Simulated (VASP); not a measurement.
Computed with SCAN meta-GGA, VASP's PBE PAW potentials (set 64) (plane waves; VASP).

A VASP calculation is set up with these files.

File POSCAR:
```
KZnF3
1
    4.0500000000     0.0000000000     0.0000000000
    0.0000000000     4.0500000000     0.0000000000
    0.0000000000     0.0000000000     4.0500000000
K Zn F
1 1 3
Direct
  0.0000000000   0.0000000000   0.0000000000
  0.5000000000   0.5000000000   0.5000000000
  0.5000000000   0.0000000000   0.5000000000
  0.0000000000   0.5000000000   0.5000000000
  0.5000000000   0.5000000000   0.0000000000
```

File KPOINTS:
```
Automatic mesh
0
Gamma
5 5 5
0 0 0
```

**INCAR**
```
! general
SYSTEM =KZnF3
PREC   =Accurate
ENCUT  =520   ! plane-wave cut-off (eV)
LREAL  =.FALSE.
LASPH  =.TRUE.

! electronic loop
EDIFF  =1E-6
NELM   =100   ! most electronic steps
ALGO   =Normal
LMAXMIX=4   ! l cut-off of mixed one-centre charges
LMIXTAU=.TRUE.

! smearing
ISMEAR =0   ! Gaussian
SIGMA  =0.05

! functional
METAGGA=SCAN

! ions
IBRION =2
NSW    =60   ! most ionic steps
ISIF   =3   ! ions, shape and volume
EDIFFG =-0.02

! output
LWAVE  =.FALSE.
LCHARG =.FALSE.
```

POTCAR, in this order: K_sv Zn F (PBE.64 set). Program: vasp_std.

Task: Predict the energy per atom (σ→0), volume per atom.

Result: 
The energy per atom (σ→0) is -894.5 kJ/mol of atoms. The volume per atom is 13.12 Å³/atom.

**OSZICAR**
```
...
DAV:   5    -0.463465811737E+02    0.46732E-02   -0.80340E-03   500   0.104E+00    0.678E-02
DAV:   6    -0.463521947026E+02   -0.56135E-02   -0.73498E-03   500   0.971E-01    0.431E-02
DAV:   7    -0.463545723699E+02   -0.23777E-02   -0.82992E-04   500   0.426E-01    0.203E-02
DAV:   8    -0.463549794673E+02   -0.40710E-03   -0.10752E-04   646   0.953E-02    0.717E-03
DAV:   9    -0.463552212210E+02   -0.24175E-03   -0.96618E-05   505   0.130E-01    0.479E-03
DAV:  10    -0.463552353059E+02   -0.14085E-04   -0.89324E-06   572   0.313E-02    0.167E-03
DAV:  11    -0.463552352393E+02    0.66591E-07   -0.73003E-07   394   0.943E-03
   2 F= -.46355235E+02 E0= -.46355235E+02  d E =-.363339E-02
```

The compound is KZnF3 in the cubic perovskite structure. This run relaxes it. Symmetry was kept, so distortions that lower it aren't found. The start is an ideal cubic cell with a guessed lattice constant of 4.05 Å.
